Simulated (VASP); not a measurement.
Consider the following.

```
CELL_PARAMETERS angstrom
      6.00152     0.00000     0.00000
      0.00000     4.24372     0.00000
      0.00000     0.00000    28.11965
ATOMIC_POSITIONS crystal
  Hg 0.00000 0.00000 0.68864
  Hg 0.50000 0.50000 0.61319
  Hg 0.00000 0.00000 0.53773
  Hg 0.50000 0.50000 0.46227
  Hg 0.00000 0.00000 0.38681
  Hg 0.50000 0.50000 0.31135
  S  0.25000 0.00000 0.61319
  S  0.75000 0.50000 0.68864
  S  0.25000 0.00000 0.46227
  S  0.75000 0.50000 0.53773
  S  0.25000 0.00000 0.31135
  S  0.75000 0.50000 0.38681
```

These are PBE GGA, VASP's PBE PAW potentials (set 64) (plane waves; VASP) values and carry that method's errors. Numerical set-up: PREC = Normal, EDIFF = 1E-5, 400 eV cut-off, 4×5×1 Γ-centred mesh, Gaussian smearing of 0.050 eV, potentials Hg S.

### Question
The ions are relaxed. Which structure does the run end with?

### Answer

```
CELL_PARAMETERS angstrom
      6.00152     0.00000     0.00000
      0.00000     4.24372     0.00000
      0.00000     0.00000    28.11965
ATOMIC_POSITIONS crystal
  Hg 0.94929 0.00000 0.66857
  Hg 0.50325 0.50000 0.62217
  Hg 0.00696 0.00000 0.52996
  Hg 0.50696 0.50000 0.47004
  Hg 0.00325 0.00000 0.37783
  Hg 0.44929 0.50000 0.33143
  S  0.26540 0.00000 0.60930
  S  0.76040 0.50000 0.69405
  S  0.26470 0.00000 0.45824
  S  0.76470 0.50000 0.54176
  S  0.26040 0.00000 0.30595
  S  0.76540 0.50000 0.39070
```

### Question
How much energy does the relaxation gain?

### Answer
The energy (σ→0) changes by -76.5 meV/atom, in 20 ionic steps.

The cell is a thin slab with vacuum, built from HgS (zinc blende, metacinnabar; cinnabar is the stable form): (110) face.
